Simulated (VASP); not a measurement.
# Fe in VASP: further runs, part 2 of 2

VASP 6.6.1.

**4. Single point, PBE, collinear spin, typed start**

File INCAR:

```
SYSTEM = Fe
  PREC = Accurate
  ENCUT = 520
  EDIFF = 1E-6
  ISMEAR = -1
  SIGMA = 0.05
  LREAL = .False.
  LASPH = .True.
  NELM = 150
  ALGO = Normal
  ISIF = 2
  LWAVE = .False.
  LCHARG = .True.
  ISPIN = 2
  MAGMOM = 2.8
  LORBIT = 11
  LMAXMIX = 4
  GGA = PE
  LELF = .True.
  LVHAR = .True.
  NBANDS = 14
```

File KPOINTS:

```
regular mesh
0
Gamma
  28 28 1
  0 0 0
```

File POSCAR:

```
Fe
1.0
    2.1412587000      0.0000000000      0.0000000000
   -1.0706293500      1.8543845900      0.0000000000
    0.0000000000      0.0000000000     14.0000000000
Fe
1
Direct
    0.0000000000      0.0000000000      0.5000000000
```

Potentials or basis: VASP PAW PBE potentials, release 64 (Fe).

On the command line:

```
> cat potpaw_PBE.64/Fe/POTCAR > POTCAR
> mpirun -np 1 vasp_std > vasp.out
```

OUTCAR:

```text
SYSTEM = Fe
   PREC = Accurate
   ENCUT = 520
   EDIFF = 1E-6
   ISMEAR = -1
   LREAL = .False.
   LASPH = .True.
   NELM = 150
   ISIF = 2
   ISPIN = 2
   LORBIT = 11
   GGA = PE

 ion  position               nearest neighbor table
   1  0.000  0.000  0.500-

  LATTYP: Found a hexagonal cell.
 ALAT       =     2.1412587000
 C/A-ratio  =     6.5382104460

  Lattice vectors:

 A1 = (   2.1412587000,   0.0000000000,   0.0000000000)
 A2 = (  -1.0706293500,   1.8543845900,   0.0000000000)
 A3 = (   0.0000000000,   0.0000000000,  14.0000000000)

Analysis of symmetry for initial positions (statically):
=====================================================================
 Subroutine PRICEL returns:
 Original cell was already a primitive cell.

 Routine SETGRP: Setting up the symmetry group for a
 hexagonal supercell.

 Subroutine GETGRP returns: Found 24 space group operations
 (whereof 24 operations were pure point group operations)
 out of a pool of 24 trial point group operations.

The static configuration has the point symmetry D_6h.

Analysis of symmetry for dynamics (positions and initial velocities):
=====================================================================
 Subroutine PRICEL returns:
 Original cell was already a primitive cell.

 Routine SETGRP: Setting up the symmetry group for a
 hexagonal supercell.

 Subroutine GETGRP returns: Found 24 space group operations
 (whereof 24 operations were pure point group operations)
 out of a pool of 24 trial point group operations.

The dynamic configuration has the point symmetry D_6h.

Analysis of structural, dynamic, and magnetic symmetry:
=====================================================================
 Subroutine PRICEL returns:
 Original cell was already a primitive cell.

 Routine SETGRP: Setting up the symmetry group for a
 hexagonal supercell.

 Subroutine GETGRP returns: Found 24 space group operations
 (whereof 24 operations were pure point group operations)
[... 163 lines left out ...]
      4      -5.4322      1.00000
      5      -3.4332      0.99074
      6      -2.9202      0.00373
      7      -2.9202      0.00373
      8       1.7988      0.00000
      9       2.6714      0.00000
     10       3.4274      0.00000
     11       6.0306      0.00000
     12       7.0025      0.00000
     13      11.1499      0.00000
     14      12.2634      0.00000
[... 379 lines left out ...]
      3      -4.7178      1.00000
      4      -3.5355      0.99879
      5      -3.3010      0.88387
      6      -2.1217      0.00000
      7       3.1897      0.00000
      8       6.6397      0.00000
      9       7.9483      0.00000
     10       8.2625      0.00000
     11      11.3577      0.00000
     12      11.4914      0.00000
     13      13.9690      0.00000
     14      16.2260      0.00000

 [... further k-points ...]

 spin component 2

 k-point     1 :       0.0000    0.0000    0.0000
  band No.  band energies     occupation
      1      -9.4884      1.00000
      2      -4.8427      1.00000
      3      -4.0234      1.00000
      4      -4.0234      1.00000
      5      -3.0717      0.07195
      6      -0.9114      0.00000
      7      -0.9114      0.00000
      8       1.8445      0.00000
      9       2.6441      0.00000
     10       3.5381      0.00000
     11       6.0920      0.00000
     12       7.1239      0.00000
     13      11.1793      0.00000
     14      12.4246      0.00000
[... 379 lines left out ...]
      3      -2.6312      0.00001
      4      -2.5253      0.00000
      5      -1.5836      0.00000
      6      -0.7248      0.00000
      7       3.7795      0.00000
      8       6.6740      0.00000
      9       7.9769      0.00000
     10       8.3319      0.00000
     11      11.4799      0.00000
     12      11.5919      0.00000
     13      14.6153      0.00000
     14      16.3645      0.00000

 [... further k-points ...]

------------------------ aborting loop because EDIFF is reached ----------------------------------------

  FORCE on cell =-STRESS in cart. coord.  units (eV):
  Direction    XX          YY          ZZ          XY          YZ          ZX
  --------------------------------------------------------------------------------------
  -------------------------------------------------------------------------------------
  Total        5.8325498      5.8325508     -0.0007208     -0.0000000      0.0000000     -0.0000000
  in kB      168.1016790    168.1017079     -0.0207755     -0.0000000      0.0000000     -0.0000000
  external PRESSURE =     112.0608705 kB  Pullay stress =       0.0000000 kB

 VOLUME and BASIS-vectors are now :
 -----------------------------------------------------------------------------
  energy-cutoff  :      520.00
  volume of cell :       55.59
      direct lattice vectors                 reciprocal lattice vectors
     2.141258700  0.000000000  0.000000000     0.467015032  0.269631231  0.000000000
    -1.070629350  1.854384590  0.000000000     0.000000000  0.539262462  0.000000000
     0.000000000  0.000000000 14.000000000     0.000000000  0.000000000  0.071428571

 POSITION                                       TOTAL-FORCE (eV/Angst)
 -----------------------------------------------------------------------------------
      0.00000      0.00000      7.00000         0.000000      0.000000      0.000000
 -----------------------------------------------------------------------------------
    total drift:                                0.000000     -0.000000      0.000000

  FREE ENERGIE OF THE ION-ELECTRON SYSTEM (eV)
  ---------------------------------------------------
  free  energy   TOTEN  =        -6.1190488681 eV

  energy  without entropy=       -6.1063720232  energy(sigma->0) =       -6.11271045

 total charge

# of ion       s       p       d       tot
------------------------------------------
    1        0.650   0.586   6.505   7.740

 magnetization (x)

# of ion       s       p       d       tot
------------------------------------------
    1        0.034   0.009   1.719   1.762
```

OSZICAR:

```text
N       E                     dE             d eps       ncg     rms          rms(c)
DAV:   1     0.420431863227E+02    0.42043E+02   -0.32112E+03  4480   0.458E+02
DAV:   2    -0.470562734099E+01   -0.46749E+02   -0.42118E+02  4816   0.117E+02
DAV:   3    -0.645129855158E+01   -0.17457E+01   -0.17349E+01  5418   0.284E+01
[... 15 lines left out ...]
DAV:  19    -0.611894787724E+01   -0.69617E-04   -0.57515E-06  4812   0.108E-02    0.362E-03
DAV:  20    -0.611900734666E+01   -0.59469E-04   -0.48966E-06  4702   0.895E-03    0.188E-03
DAV:  21    -0.611904472825E+01   -0.37382E-04   -0.19291E-06  4782   0.429E-03    0.119E-03
DAV:  22    -0.611904818966E+01   -0.34614E-05   -0.43461E-07  4864   0.273E-03    0.736E-04
DAV:  23    -0.611904886812E+01   -0.67846E-06   -0.12168E-07  4840   0.243E-03
   1 F= -.61190489E+01 E0= -.61127104E+01  d E =-.126768E-01  mag=     1.8312
```

Run time: 52 s. Hardware: 1 thread of Intel Xeon 6975P-C (Granite Rapids), shared host; peak memory 0.24 GiB.

What came out:

```
Free energy                                           : -6.1190 eV
Band gap on the k mesh                                : none (metal or under the smearing width)
Net moment                                            : 1.83 μB per cell
Site moments                                          : Fe +1.76 μB
Valence electrons inside the program's atomic spheres : Fe 7.74
```

Levels at points of the mesh, in eV from the Fermi level:
Spin up:
| k point | band 2 | band 3 | band 4 | band 5 | band 6 | band 7 | band 8 | band 9 |
| --- | --- | --- | --- | --- | --- | --- | --- | --- |
| (0.00, 0.00, 0.00) | -3.28 | -2.23 | -2.23 | -0.23 | 0.28 | 0.28 | 5.00 | 5.87 |
| (0.50, 0.00, 0.00) | -4.18 | -0.85 | -0.47 | 1.79 | 4.13 | 10.62 | 10.93 | 13.35 |
Spin down:
| k point | band 1 | band 2 | band 3 | band 4 | band 5 | band 6 |
| --- | --- | --- | --- | --- | --- | --- |
| (0.00, 0.00, 0.00) | -6.29 | -1.64 | -0.82 | -0.82 | 0.13 | 2.29 |
| (0.50, 0.00, 0.00) | -4.73 | -2.70 | 1.41 | 1.47 | 3.42 | 4.45 |

**5. The runs side by side**

```csv
spin,cell,gap on the mesh (eV)
off,"P6/mmm, 55.59 Å³/atom",none
off,"P6/mmm, 94.5 Å³/atom",none
"collinear, typed start","P6/mmm, 55.59 Å³/atom",none
```

Alike in all rows: task single point; level PBE; potentials or basis VASP PAW PBE potentials, release 64 (Fe); k mesh 28 × 28 × 1; cutoff (eV) 520; smearing fermi-dirac 0.05 eV.

Every run on the cell as given and a fine mesh finds a metal.

Absolute energies hang on the potentials; compare differences alone.
